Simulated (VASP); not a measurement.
These are TPSS meta-GGA, VASP's PBE PAW potentials (set 64) (plane waves; VASP) values and carry that method's errors.

The input files of a VASP run:

### POSCAR
```
Li2Se
1
    0.0000000000     3.0115559772     3.0115559772
    3.0115559772     0.0000000000     3.0115559772
    3.0115559772     3.0115559772     0.0000000000
Li Se
2 1
Direct
  0.2500000000   0.2500000000   0.2500000000
  0.7500000000   0.7500000000   0.7500000000
  1.0000000000   0.0000000000   1.0000000000
```

**INCAR**
```
SYSTEM = Li2Se
PREC = Accurate; ENCUT = 520; LREAL = .FALSE.
LASPH = .TRUE.
EDIFF = 1E-7; NELM = 100; ALGO = Normal
LMAXMIX = 4; LMIXTAU = .TRUE.
ISMEAR = 0; SIGMA = 0.05
METAGGA = TPSS
ISIF = 2
LWAVE = .FALSE.; LCHARG = .FALSE.
```

**KPOINTS**
```
Regular mesh
0
G
  7 7 7
```

POTCAR, in this order: Li_sv Se (PBE.64 set). Program: vasp_std.

The run wrote:

**OUTCAR**
```
 ion  position               nearest neighbor table
   1  0.250  0.250  0.250-   3 2.61   3 2.61   3 2.61   3 2.61
   2  0.750  0.750  0.750-   3 2.61   3 2.61   3 2.61   3 2.61
   3  0.000  0.000  0.000-   2 2.61   2 2.61   2 2.61   1 2.61   1 2.61   1 2.61   2 2.61   1 2.61
  LATTYP: Found a face centered cubic cell.
 ALAT       =     6.0231119544
 Subroutine PRICEL returns:
 Original cell was already a primitive cell.
 Subroutine GETGRP returns: Found 48 space group operations
The static configuration has the point symmetry O_h .
The dynamic configuration has the point symmetry O_h .
 Subroutine INISYM returns: Found 48 space group operations
 Subroutine IBZKPT returns following result:
 Found     20 irreducible k-points:

 Following reciprocal coordinates:
            Coordinates               Weight
  0.000000  0.000000  0.000000      1.000000
  0.142857  0.000000  0.000000      8.000000
  0.285714  0.000000  0.000000      8.000000
  0.428571  0.000000  0.000000      8.000000
  0.142857  0.142857  0.000000      6.000000
  0.285714  0.142857  0.000000     24.000000
  0.428571  0.142857  0.000000     24.000000
 -0.428571  0.142857  0.000000     24.000000
...
```

### OSZICAR
```
       N       E                     dE             d eps       ncg     rms          rms(c)
DAV:   1     0.361564683366E+02    0.36156E+02   -0.56520E+03   400   0.119E+03
DAV:   2    -0.130369928433E+02   -0.49193E+02   -0.47875E+02   568   0.254E+02
DAV:   3    -0.223739177777E+02   -0.93369E+01   -0.91390E+01   718   0.868E+01
DAV:   4    -0.236109217989E+02   -0.12370E+01   -0.12318E+01   702   0.371E+01
DAV:   5    -0.237277155028E+02   -0.11679E+00   -0.11667E+00   718   0.925E+00    0.418E+00
DAV:   6    -0.198473662456E+02    0.38803E+01   -0.15536E+01   400   0.460E+01    0.165E+00
DAV:   7    -0.210968094992E+02   -0.12494E+01   -0.85769E+00   602   0.315E+01    0.298E+00
DAV:   8    -0.204011236965E+02    0.69569E+00   -0.31155E+00   592   0.151E+01    0.107E+00
DAV:   9    -0.225457580067E+02   -0.21446E+01   -0.27739E+00   740   0.114E+01    0.322E+00
DAV:  10    -0.212721372229E+02    0.12736E+01   -0.80692E+00   438   0.217E+01    0.898E-01
DAV:  11    -0.211325474391E+02    0.13959E+00   -0.49657E-01   486   0.837E+00    0.527E-01
DAV:  12    -0.208968872965E+02    0.23566E+00   -0.38071E-01   548   0.617E+00    0.994E-01
DAV:  13    -0.210049650799E+02   -0.10808E+00   -0.17580E-01   558   0.616E+00    0.103E+00
DAV:  14    -0.209444362048E+02    0.60529E-01   -0.54338E-02   522   0.309E+00    0.760E-01
DAV:  15    -0.209317968760E+02    0.12639E-01   -0.46767E-02   622   0.164E+00    0.238E-01
DAV:  16    -0.210177582548E+02   -0.85961E-01   -0.13449E-01   552   0.495E+00    0.337E-01
DAV:  17    -0.209906741907E+02    0.27084E-01   -0.16846E-02   444   0.170E+00    0.268E-01
DAV:  18    -0.210092149215E+02   -0.18541E-01   -0.84653E-03   482   0.136E+00    0.318E-01
DAV:  19    -0.210142155872E+02   -0.50007E-02   -0.18023E-03   594   0.503E-01    0.282E-01
DAV:  20    -0.210222828398E+02   -0.80673E-02   -0.20766E-03   480   0.814E-01    0.221E-01
DAV:  21    -0.210323634736E+02   -0.10081E-01   -0.43662E-03   542   0.112E+00    0.185E-01
DAV:  22    -0.210342812341E+02   -0.19178E-02   -0.62136E-04   408   0.427E-01    0.127E-01
DAV:  23    -0.210401005573E+02   -0.58193E-02   -0.40631E-03   400   0.120E+00    0.684E-02
DAV:  24    -0.210409045408E+02   -0.80398E-03   -0.60384E-04   404   0.471E-01    0.234E-02
DAV:  25    -0.210408280278E+02    0.76513E-04   -0.46760E-04   402   0.390E-01    0.258E-02
DAV:  26    -0.210409433948E+02   -0.11537E-03   -0.29267E-04   400   0.298E-01    0.510E-03
DAV:  27    -0.210408751929E+02    0.68202E-04   -0.10623E-04   410   0.185E-01    0.149E-02
DAV:  28    -0.210407731949E+02    0.10200E-03   -0.42813E-05   402   0.109E-01    0.206E-02
DAV:  29    -0.210409135959E+02   -0.14040E-03   -0.78806E-05   400   0.157E-01    0.983E-03
DAV:  30    -0.210409248574E+02   -0.11261E-04   -0.37182E-06   588   0.275E-02    0.760E-03
DAV:  31    -0.210409357992E+02   -0.10942E-04   -0.41695E-06   542   0.297E-02    0.326E-03
DAV:  32    -0.210409413787E+02   -0.55794E-05   -0.31638E-06   404   0.302E-02    0.217E-03
DAV:  33    -0.210409409173E+02    0.46133E-06   -0.80152E-07   420   0.103E-02    0.177E-03
DAV:  34    -0.210409419076E+02   -0.99028E-06   -0.73322E-07   408   0.157E-02    0.121E-03
DAV:  35    -0.210409419876E+02   -0.80000E-07   -0.60839E-07   416   0.143E-02
   1 F= -.21040942E+02 E0= -.21040942E+02  d E =-.314565E-16
```

### OUTCAR
```
------------------------ aborting loop because EDIFF is reached ----------------------------------------
  FORCE on cell =-STRESS in cart. coord.  units (eV):
  Direction    XX          YY          ZZ          XY          YZ          ZX
  --------------------------------------------------------------------------------------
  Total       -0.3941800     -0.3941800     -0.3941800     -0.0000000     -0.0000000      0.0000000
  in kB      -11.5611852    -11.5611852    -11.5611852     -0.0000000     -0.0000000      0.0000000
  external PRESSURE =     -11.5611852 kB  Pullay stress =       0.0000000 kB
  volume of cell :       54.63
      direct lattice vectors                 reciprocal lattice vectors
     0.000000000  3.011555977  3.011555977    -0.166027131  0.166027131  0.166027131
     3.011555977  0.000000000  3.011555977     0.166027131 -0.166027131  0.166027131
     3.011555977  3.011555977  0.000000000     0.166027131  0.166027131 -0.166027131
 POSITION                                       TOTAL-FORCE (eV/Angst)
 -----------------------------------------------------------------------------------
      1.50578      1.50578      1.50578        -0.000000     -0.000000      0.000000
      4.51733      4.51733      4.51733         0.000000      0.000000     -0.000000
      0.00000      0.00000      0.00000        -0.000000      0.000000     -0.000000
 -----------------------------------------------------------------------------------
    total drift:                                0.000000     -0.000000      0.000000
  FREE ENERGIE OF THE ION-ELECTRON SYSTEM (eV)
  ---------------------------------------------------
  free  energy   TOTEN  =       -21.0409419876 eV

  energy  without entropy=      -21.0409419876  energy(sigma->0) =      -21.04094199
```
(Selected blocks of OUTCAR.)

The compound is Li2Se in the antifluorite structure. This cell is one point of a volume scan, at 1.03 of the reference volume.
